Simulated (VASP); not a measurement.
# AgBr in VASP: single point with PBE

Aim: the single point of AgBr with PBE.

Everything below comes from runs of VASP 6.6.1. Logs are shortened: lines on timing, memory, paths and dates and some standing lists are left out, and cuts for length are marked.

## Step 1: The cell of the first run

The cell holds a slab with vacuum, 10 atoms: a = 4.080 Å, b = 4.080 Å, c = 29.540 Å, α = 90.00°, β = 90.00°, γ = 90.00°.

## Step 2: Single point, PBE

INCAR reads:

```
  PREC = Accurate
  ENCUT = 520
  EDIFF = 1E-6
  ISMEAR = 0
  SIGMA = 0.01
  LREAL = False
  LASPH = True
  NELM = 100
  ALGO = Normal
  ISIF = 2
  LWAVE = False
  LCHARG = False
  LDIPOL = True
  IDIPOL = 3
  DIPOL = 0.5 0.5 0.500
  GGA = PE
  EFIELD = 0.05
  NBANDS = 56
```

KPOINTS reads:

```
regular mesh
0
Gamma
  6 6 1
```

POSCAR reads:

```
AgBr
1.0
    4.0800061300      0.0000000000      0.0000000000
    0.0000000000      4.0800061300      0.0000000000
    0.0000000000      0.0000000000     29.5400000000
Ag Br
5 5
Direct
    0.5000000000      0.5000000000      0.3034821763
    0.0000000000      0.0000000000      0.3968820521
    0.5000000000      0.5000000000      0.4999073853
    0.0000000000      0.0000000000      0.6027735158
    0.5000000000      0.5000000000      0.6963501088
    0.0000000000      0.0000000000      0.2966174434
    0.5000000000      0.5000000000      0.4005866447
    0.0000000000      0.0000000000      0.5001446076
    0.5000000000      0.5000000000      0.5995941374
    0.0000000000      0.0000000000      0.7036619285
```

Potentials or basis: VASP PAW PBE potentials, release 64 (Ag, Br).

Run with:

```
cat potpaw_PBE.64/Ag/POTCAR potpaw_PBE.64/Br/POTCAR > POTCAR
mpirun -np 1 vasp_std > vasp.out
```

OUTCAR:

```text
PREC = Accurate
   ENCUT = 520
   EDIFF = 1E-6
   ISMEAR = 0
   LREAL = False
   LASPH = True
   NELM = 100
   ISIF = 2
   GGA = PE

 ion  position               nearest neighbor table
   1  0.500  0.500  0.303-   7 2.87   6 2.89   6 2.89   6 2.89   6 2.89
   2  0.000  0.000  0.397-   7 2.89   7 2.89   7 2.89   7 2.89   6 2.96   8 3.05
   3  0.500  0.500  0.500-   8 2.89   8 2.89   8 2.89   8 2.89   7 2.93   9 2.94
   4  0.000  0.000  0.603-   9 2.89   9 2.89   9 2.89   9 2.89  10 2.98   8 3.03
   5  0.500  0.500  0.696-   9 2.86  10 2.89  10 2.89  10 2.89  10 2.89
   6  0.000  0.000  0.297-   1 2.89   1 2.89   1 2.89   1 2.89   2 2.96
   7  0.500  0.500  0.401-   1 2.87   2 2.89   2 2.89   2 2.89   2 2.89   3 2.93
   8  0.000  0.000  0.500-   3 2.89   3 2.89   3 2.89   3 2.89   4 3.03   2 3.05
   9  0.500  0.500  0.600-   5 2.86   4 2.89   4 2.89   4 2.89   4 2.89   3 2.94
  10  0.000  0.000  0.704-   5 2.89   5 2.89   5 2.89   5 2.89   4 2.98

  LATTYP: Found a simple tetragonal cell.
 ALAT       =     4.0800061300
 C/A-ratio  =     7.2401852004

  Lattice vectors:

 A1 = (   4.0800061300,   0.0000000000,   0.0000000000)
 A2 = (   0.0000000000,   4.0800061300,   0.0000000000)
 A3 = (   0.0000000000,   0.0000000000,  29.5400000000)

Analysis of symmetry for initial positions (statically):
=====================================================================
 Subroutine PRICEL returns:
 Original cell was already a primitive cell.

 Routine SETGRP: Setting up the symmetry group for a
 simple tetragonal supercell.

 Subroutine GETGRP returns: Found  8 space group operations
 (whereof  8 operations were pure point group operations)
 out of a pool of 16 trial point group operations.

The static configuration has the point symmetry C_4v.

Analysis of symmetry for dynamics (positions and initial velocities):
=====================================================================
 An external electric field (EFIELD) may reduce the allowed symmetry operations
 Subroutine PRICEL returns:
 Original cell was already a primitive cell.

 Routine SETGRP: Setting up the symmetry group for a
 simple tetragonal supercell.

 Subroutine GETGRP returns: Found  8 space group operations
 (whereof  8 operations were pure point group operations)
 out of a pool of 16 trial point group operations.

The dynamic configuration has the point symmetry C_4v.

 Subroutine INISYM returns: Found  8 space group operations
 (whereof  8 operations are pure point group operations),
 and found     1 'primitive' translations

----------------------------------------------------------------------------------------

                                     Primitive cell

  volume of cell :     491.7361

  direct lattice vectors                    reciprocal lattice vectors
     4.080006130  0.000000000  0.000000000     0.245097671  0.000000000  0.000000000
     0.000000000  4.080006130  0.000000000     0.000000000  0.245097671  0.000000000
     0.000000000  0.000000000 29.540000000     0.000000000  0.000000000  0.033852404

  length of vectors
     4.080006130  4.080006130 29.540000000     0.245097671  0.245097671  0.033852404

  position of ions in fractional coordinates (direct lattice)
     0.500000000  0.500000000  0.303482176
     0.000000000  0.000000000  0.396882052
     0.500000000  0.500000000  0.499907385
     0.000000000  0.000000000  0.602773516
     0.500000000  0.500000000  0.696350109
     0.000000000  0.000000000  0.296617443
     0.500000000  0.500000000  0.400586645
     0.000000000  0.000000000  0.500144608
     0.500000000  0.500000000  0.599594137
     0.000000000  0.000000000  0.703661928

  ion indices of the primitive-cell ions
   primitive index   ion index
                 1           1
                 2           2
                 3           3
                 4           4
                 5           5
                 6           6
                 7           7
                 8           8
                 9           9
                10          10

----------------------------------------------------------------------------------------

 KPOINTS: regular mesh

Automatic generation of k-mesh.
 Grid dimensions read from file:
 generate k-points for:    6    6    1

 Generating k-lattice:

  Cartesian coordinates                     Fractional coordinates (reciprocal lattice)
     0.040849612  0.000000000  0.000000000     0.166666667  0.000000000  0.000000000
     0.000000000  0.040849612  0.000000000     0.000000000  0.166666667  0.000000000
     0.000000000  0.000000000  0.033852404     0.000000000  0.000000000  1.000000000

  Length of vectors
     0.040849612  0.040849612  0.033852404

  Shift w.r.t. Gamma in fractional coordinates (k-lattice)
     0.000000000  0.000000000  0.000000000

 Subroutine IBZKPT returns following result:
 ===========================================

 Found     10 irreducible k-points:

 Following reciprocal coordinates:
            Coordinates               Weight
  0.000000  0.000000  0.000000      1.000000
  0.166667  0.000000  0.000000      4.000000
  0.333333  0.000000  0.000000      4.000000
  0.500000  0.000000  0.000000      2.000000
  0.166667  0.166667  0.000000      4.000000
  0.333333  0.166667  0.000000      8.000000
  0.500000  0.166667  0.000000      4.000000
  0.333333  0.333333  0.000000      4.000000
  0.500000  0.333333  0.000000      4.000000
  0.500000  0.500000  0.000000      1.000000
   k-points           NKPTS =     10   k-points in BZ     NKDIM =     10   number of bands    NBANDS=     56
   number of dos      NEDOS =    301   number of ions     NIONS =     10
   total plane-waves  NPLWV = 201600
   dimension x,y,z NGX =    30 NGY =   30 NGZ =  224
   dimension x,y,z NGXF=    60 NGYF=   60 NGZF=  448
   ions per type =               5   5
   NGX,Y,Z   is equivalent  to a cutoff of  12.22, 12.22, 12.61 a.u.
   NGXF,Y,Z  is equivalent  to a cutoff of  24.45, 24.45, 25.21 a.u.
 SYSTEM =  unknown system
   PREC   = accura    normal or accurate (medium, high low for compatibility)
   ISTART =      0    job   : 0-new  1-cont  2-samecut
   ICHARG =      2    charge: 1-file 2-atom 10-const
   ISPIN  =      1    spin polarized calculation?
   LNONCOLLINEAR =      F non collinear calculations
   LSORBIT =      F    spin-orbit coupling
   LASPH  =      T    aspherical Exc in radial PAW
   ENCUT  =  520.0 eV  38.22 Ry    6.18 a.u.   7.59  7.59 54.92*2*pi/ulx,y,z
   NELM   =    100;   NELMIN=  2; NELMDL= -5     # of ELM steps
   EDIFF  = 0.1E-05   stopping-criterion for ELM
   LREAL  =      F    real-space projection
   EDIFFG = 0.1E-04   stopping-criterion for IOM
   NSW    =      0    number of steps for IOM
   IBRION =     -1    ionic relax: 0-MD 1-quasi-New 2-CG
   NFREE  =      0    steps in history (QN), initial steepest desc. (CG)
   ISIF   =      2    stress and relaxation
   ISYM   =      2    0-nonsym 1-usesym 2-fastsym
   POTIM  = 0.5000    time-step for ionic-motion
   TEBEG  =    0.0;   TEEND  =   0.0 temperature during run
   PSTRESS=    0.0 pullay stress
   NELECT =      90.0000    total number of electrons
   NUPDOWN=      -1.0000    fix difference up-down
   EMIN   =  10.00;   EMAX   =-10.00  energy-range for DOS
   EFERMI =   0.00;   METHOD = LEGACY
   ISMEAR =     0;   SIGMA  =   0.01  broadening in eV -4-tet -1-fermi 0-gaus
   EFERMI_NEDOS =   21; number of points for ismear=-14 and -15
   IALGO  =     38    algorithm
   IMIX   =      4    mixing-type and parameters
     AMIX     =   0.40;   BMIX     =  1.00
     AMIX_MAG =   1.60;   BMIX_MAG =  1.00
  volume/ion in A,a.u.               =      49.17       331.84
  Fermi-wavevector in a.u.,A,eV,Ry     =   0.929491  1.756482 11.754789  0.863953
  Thomas-Fermi vector in A             =   2.055779
   LORBIT       =      0    0 simple, 1 ext, 2 COOP (PROOUT), +10 PAW based schemes
   GGA     = PE    functional components
   LHFCALC =     F    Hartree Fock is set to
   AEXX    =    0.0000 exact exchange contribution
   IVDW    =     0    specifies the selected vdW correction
   LEPSILON=     F    determine dielectric tensor
   LRPA    =     F    only Hartree local field effects (RPA)
 non-spin polarized calculation
 Gauss-broadening in eV      SIGMA  =   0.01
  energy-cutoff  :      520.00
  volume of cell :      491.74
 maximum number of plane-waves:     13277
   NGX = 15   NGY = 15   NGZ =109

 dipolmoment           0.000000      0.000000     -0.000000 electrons x Angstroem

 number of electron      89.9999991 magnetization

 dipolmoment           0.000000      0.000000      0.065419 electrons x Angstroem

 Free energy of the ion-electron system (eV)
  ---------------------------------------------------
  ext. energy  EPLUGINS =         0.00000000
  ---------------------------------------------------
  free energy    TOTEN  =       -24.79222335 eV

  energy without entropy =      -24.79222335  energy(sigma->0) =      -24.79222335

 E-fermi :  -0.9759     XC(G=0):  -5.2222

 val. band max:       -1.0464988282   @ k =   0.5000   0.0000   0.0000
 cond. band min:      -0.3078870366   @ k =   0.0000   0.0000   0.0000
 fundamental gap:      0.7386117916
 Fermi energy:        -0.9758597855

 k-point     1 :       0.0000    0.0000    0.0000
  band No.  band energies     occupation
      1     -15.9646      2.00000
      2     -15.8923      2.00000
      3     -15.6252      2.00000
      4     -15.5828      2.00000
      5     -15.5495      2.00000
      6      -5.3067      2.00000
[... 579 lines left out ...]
     55       6.0046      0.00000
     56       6.2645      0.00000

------------------------ aborting loop because EDIFF is reached ----------------------------------------

 vacuum level on the upper side and lower side of the slab       (xc-potential included)        -0.535         0.218

  FORCE on cell =-STRESS in cart. coord.  units (eV):
  Direction    XX          YY          ZZ          XY          YZ          ZX
  --------------------------------------------------------------------------------------
  -------------------------------------------------------------------------------------
  Total       -0.7388200     -0.7388200     -0.0696666      0.0000000      0.0000000      0.0000000
  in kB       -2.4072274     -2.4072274     -0.2269882      0.0000000      0.0000000      0.0000000
  external PRESSURE =      -1.6804810 kB  Pullay stress =       0.0000000 kB

 VOLUME and BASIS-vectors are now :
 -----------------------------------------------------------------------------
  energy-cutoff  :      520.00
  volume of cell :      491.74
      direct lattice vectors                 reciprocal lattice vectors
     4.080006130  0.000000000  0.000000000     0.245097671  0.000000000  0.000000000
     0.000000000  4.080006130  0.000000000     0.000000000  0.245097671  0.000000000
     0.000000000  0.000000000 29.540000000     0.000000000  0.000000000  0.033852404

 POSITION                                       TOTAL-FORCE (eV/Angst)
 -----------------------------------------------------------------------------------
      2.04000      2.04000      8.96486         0.000000      0.000000      0.001274
      0.00000      0.00000     11.72390         0.000000      0.000000      0.000243
      2.04000      2.04000     14.76726         0.000000     -0.000000     -0.000029
      0.00000      0.00000     17.80593         0.000000     -0.000000     -0.000407
      2.04000      2.04000     20.57018         0.000000      0.000000     -0.001345
      0.00000      0.00000      8.76208        -0.000000      0.000000      0.000065
      2.04000      2.04000     11.83333         0.000000     -0.000000     -0.000091
      0.00000      0.00000     14.77427         0.000000      0.000000      0.000351
      2.04000      2.04000     17.71201         0.000000     -0.000000     -0.000258
      0.00000      0.00000     20.78617         0.000000      0.000000      0.000197
 -----------------------------------------------------------------------------------
    total drift:                                0.000000      0.000000     -0.000293

  FREE ENERGIE OF THE ION-ELECTRON SYSTEM (eV)
  ---------------------------------------------------
  free  energy   TOTEN  =       -24.7922233500 eV

  energy  without entropy=      -24.7922233500  energy(sigma->0) =      -24.79222335

 vacuum level on the upper side and lower side of the slab         3.827         4.569
```

Run time: 5.5 min. Hardware: 1 thread of Intel Xeon Platinum 8488C (Sapphire Rapids), shared host; peak memory 0.55 GiB.

What came out:

- Free energy: -24.7922 eV
- Band gap on the k mesh: 0.74 eV (least direct gap 2.21 eV)

Levels at points of the mesh, in eV from the valence-band top:
```tsv
k point	band 41	band 42	band 43	band 44	band 45	band 46	band 47	band 48	band 49	band 50
(0.00, 0.00, 0.00)	-1.83	-1.79	-1.79	-1.50	-1.47	0.74	1.28	1.74	2.35	2.37
(0.50, 0.00, 0.00)	-0.15	-0.11	-0.10	-0.09	0.00	3.83	3.97	4.31	4.38	4.84
(0.50, 0.50, 0.00)	-2.22	-1.97	-1.72	-1.65	-1.57	1.57	1.91	1.92	2.77	2.84
```

Caveat: semilocal functionals underestimate gaps.
